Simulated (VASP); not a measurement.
Computed with LDA (Ceperley-Alder, Perdew-Zunger), VASP's LDA PAW potentials (set 64) (plane waves; VASP).

VASP ran on this input.

### KPOINTS
```
kpoints
0
Gamma
 4 4 4
0 0 0
```

**POSCAR**
```
BaF2
1
    0.0000000000     3.0811140000     3.0811140000
    3.0811140000     0.0000000000     3.0811140000
    3.0811140000     3.0811140000     0.0000000000
Ba F
1 2
Direct
  0.0000000000   0.0000000000   0.0000000000
  0.2500000000   0.2500000000   0.2500000000
  0.7500000000   0.7500000000   0.7500000000
```

INCAR:
```
# general
SYSTEM  = BaF2
PREC    = Accurate
ENCUT   = 400
LREAL   = F   # projection in real space or not
LASPH   = T   # aspherical one-centre terms

# electronic loop
EDIFF   = 1E-6   # SCF stop (eV)
NELM    = 100
ALGO    = Normal
LMAXMIX = 4

# smearing
ISMEAR  = 1   # Methfessel-Paxton
SIGMA   = 0.272   # width (eV)

# ions
ISIF    = 2

# output
LWAVE   = F
LCHARG  = F
```

POTCAR, in this order: Ba_sv F (LDA.64 set). Program: vasp_std.

At this cut-off the stress carries a Pulay error, which pulls relaxed volumes low.

Task: Predict the energy per atom (σ→0), pressure.

Result: 
The energy per atom (σ→0) is -6.213 eV/atom. The pressure is -8.53 GPa.

### OSZICAR
```
...
DAV:   8    -0.186194213105E+02    0.34643E-01   -0.46476E-02   304   0.238E+00    0.257E-01
DAV:   9    -0.186209104386E+02   -0.14891E-02   -0.96998E-03   312   0.598E-01    0.134E-01
DAV:  10    -0.186216317055E+02   -0.72127E-03   -0.19374E-03   256   0.316E-01    0.378E-02
DAV:  11    -0.186216059637E+02    0.25742E-04   -0.23446E-04   304   0.110E-01    0.120E-02
DAV:  12    -0.186216113393E+02   -0.53756E-05   -0.25071E-05   256   0.355E-02    0.778E-03
DAV:  13    -0.186216096996E+02    0.16397E-05   -0.84109E-06   328   0.190E-02    0.152E-03
DAV:  14    -0.186216097113E+02   -0.11678E-07   -0.15054E-07   160   0.345E-03
   1 F= -.18621610E+02 E0= -.18637717E+02  d E =0.483230E-01
```

The structure comes from a computed database's BaF2 entry; how it stands against other phases isn't given here. The cell was not relaxed at this level. The k-mesh is coarse (spacing up to 0.44 per Å, 2π included), so the numbers may not be converged in it. BaF2 is an insulator, but the wide Methfessel-Paxton smearing puts the Fermi level close to the valence band top and leaves states there partly filled. The gap between F and E0 in the log is thus an artefact of the smearing, and the σ→0 energy carries a small error from it. The run is one of a series of settings (ISMEAR = 1, SIGMA = 0.272, KPOINTS 4×4×4 Γ-centred mesh against the base run), some of them coarse on purpose.
